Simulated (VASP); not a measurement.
Method: RPBE GGA, VASP's PBE PAW potentials (set 64) (plane waves; VASP).

VASP ran on this input.

KPOINTS:
```
k-points along high-symmetry lines
15
Line-mode
Reciprocal
  0.000000   0.000000   0.000000 ! GAMMA
  0.500000   0.000000   0.500000 ! X

  0.500000   0.000000   0.500000 ! X
  0.625000   0.250000   0.625000 ! U

  0.375000   0.375000   0.750000 ! K
  0.000000   0.000000   0.000000 ! GAMMA

  0.000000   0.000000   0.000000 ! GAMMA
  0.500000   0.500000   0.500000 ! L

  0.500000   0.500000   0.500000 ! L
  0.500000   0.250000   0.750000 ! W

  0.500000   0.250000   0.750000 ! W
  0.500000   0.000000   0.500000 ! X
```

**INCAR**
```
SYSTEM=Ni
PREC=Accurate; ENCUT=520; LREAL=.False.
LASPH=.True.; ICHARG=11
EDIFF=1E-7; NELM=100; ALGO=Normal
LMAXMIX=4
ISMEAR=0; SIGMA=0.05
GGA=RP
ISPIN=2; MAGMOM=0.6
LWAVE=.False.; LCHARG=.False.; LORBIT=11
```

POSCAR:
```
Ni
1
    0.0000000000     1.7758171200     1.7758171200
    1.7758171200     0.0000000000     1.7758171200
    1.7758171200     1.7758171200     0.0000000000
Ni
1
Direct
  0.0000000000   0.0000000000   0.0000000000
```

POTCAR, in this order: Ni (PBE.64 set). Program: vasp_std. Read from the step before: CHGCAR.

Output of the run:

### OSZICAR
```
       N       E                     dE             d eps       ncg     rms          rms(c)
DAV:   1     0.242829810841E+02    0.24283E+02   -0.49375E+03  3304   0.145E+03
DAV:   2    -0.497164749082E+01   -0.29255E+02   -0.27918E+02  3276   0.168E+02
DAV:   3    -0.537394403708E+01   -0.40230E+00   -0.40190E+00  4068   0.264E+01
DAV:   4    -0.537703885670E+01   -0.30948E-02   -0.30944E-02  3816   0.186E+00
DAV:   5    -0.537712485152E+01   -0.85995E-04   -0.85992E-04  4046   0.251E-01
DAV:   6    -0.537712811448E+01   -0.32630E-05   -0.32644E-05  4246   0.396E-02
DAV:   7    -0.537712817750E+01   -0.63026E-07   -0.62590E-07  3616   0.403E-03
   1 F= -.53771282E+01 E0= -.53758312E+01  d E =-.259397E-02  mag=     0.6314
```

File OUTCAR:
```



 magnetization (x)

# of ion       s       p       d       tot
------------------------------------------
    1       -0.005  -0.022   0.850   0.823
```
(Selected blocks of OUTCAR.)

OUTCAR:
```
 val. band max:        9.1749560075   @ k =   0.5000   0.4821   0.5179

 cond. band min:       9.2020268951   @ k =   0.4286   0.4286   0.4286



 spin component 1

 k-point     1 :       0.0000    0.0000    0.0000
  band No.  band energies     occupation
      1       0.3348      1.00000
      2       6.7423      1.00000
      3       6.7423      1.00000
      4       6.7423      1.00000
      5       7.8826      1.00000
      6       7.8826      1.00000
      7      32.5646      0.00000
      8      36.2700      0.00000
      9      36.2700      0.00000

 k-point     2 :       0.0357    0.0000    0.0357
  band No.  band energies     occupation
      1       0.4001      1.00000
      2       6.7195      1.00000
      3       6.7600      1.00000
      4       6.7600      1.00000
      5       7.8616      1.00000
      6       7.8908      1.00000
      7      32.4080      0.00000
      8      35.6348      0.00000
      9      35.6735      0.00000

 k-point     3 :       0.0714    0.0000    0.0714
  band No.  band energies     occupation
      1       0.5947      1.00000
      2       6.6527      1.00000
      3       6.8129      1.00000
      4       6.8129      1.00000
      5       7.8004      1.00000
      6       7.9150      1.00000
      7      32.0089      0.00000
      8      34.4111      0.00000
      9      34.4112      0.00000

 k-point     4 :       0.1071    0.0000    0.1071
  band No.  band energies     occupation
      1       0.9145      1.00000
      2       6.5459      1.00000
      3       6.9000      1.00000
      4       6.9000      1.00000
      5       7.7046      1.00000
      6       7.9542      1.00000
      7      31.4970      0.00000
      8      33.0730      0.00000
      9      33.0730      0.00000

 k-point     5 :       0.1429    0.0000    0.1429
  band No.  band energies     occupation
      1       1.3517      1.00000
      2       6.4055      1.00000
...
```

The density is held fixed in this step, so its total energy and stress have no physical meaning. The occupations, the site moment and the printed band edges come from the k-points of the path alone: the site moment isn't that of the crystal, and the edges don't mean a gap, since Ni is a metal.

The compound is Ni in the fcc structure. It was relaxed first.
